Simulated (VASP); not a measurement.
Write the native input for VASP 6.6.1 that does the following.

```
Task                   : relaxation of cell and atoms
Functional             : PBE
Potentials or basis    : VASP PAW PBE potentials, release 64 (Si)
Cutoff                 : 600 eV
k mesh                 : 17 × 17 × 17
Occupations            : fermi-dirac, width 0.1 eV
Spin                   : no spin polarisation
Target pressure        : 26 GPa
Dipole correction      : no
Further INCAR settings : ALGO = Normal; EDIFF = 1e-07; IBRION = 2; EDIFFG = -0.005; NSW = 60; ISIF = 3
```

The structure of Si lies in POSCAR:

```
Si
1.0
   -2.2224218658      2.2224218658      1.2223320262
    2.2224218658     -2.2224218658      1.2223320262
    2.2224218658      2.2224218658     -1.2223320262
Si
2
Direct
   -0.3750000000     -0.1250000000     -0.2500000000
    0.3750000000      0.1250000000      0.2500000000
```

One way to write it, as run:

INCAR

```
PREC = Accurate
ENCUT = 600
EDIFF = 1E-7
ISMEAR = -1
SIGMA = 0.1
LREAL = F
LASPH = T
NELM = 60
ALGO = Normal
ISIF = 3
LWAVE = F
LCHARG = F
GGA = PE
IBRION = 2
NSW = 60
EDIFFG = -0.005
PSTRESS = 260.0
```

KPOINTS

```
regular mesh
0
Gamma
  17 17 17
```

Potentials or basis: VASP PAW PBE potentials, release 64 (Si).

The run is started by

```console
$ cat potpaw_PBE.64/Si/POTCAR > POTCAR
$ mpirun -np 1 vasp_std > vasp.out
```

Results of the run:

| Quantity | Value |
| --- | --- |
| Relaxed volume | 12.98 Å³/atom |
| Relaxed cell | a = 3.468 Å, b = 3.468 Å, c = 3.468 Å, α = 97.30°, β = 97.30°, γ = 138.24° |
| Space group after relaxing (to 0.05 Å) | I4_1/amd (No. 141) |
| Energy change on relaxing (the enthalpy is what falls) | -198.2 meV/atom |
| Ionic steps | 9 |
| Pressure after relaxing | 26.0 GPa |
| Band gap on the k mesh | zero (band 4 reaches 13.72 eV, above the bottom of band 5 at 6.59 eV) |

Caveat: the cell is relaxed towards a set pressure, so the enthalpy falls and the energy may rise.

It took 3 min on 1 thread of Intel(R) Xeon(R) 6975P-C (Granite Rapids), with other jobs on the host, peak memory 0.21 GiB.
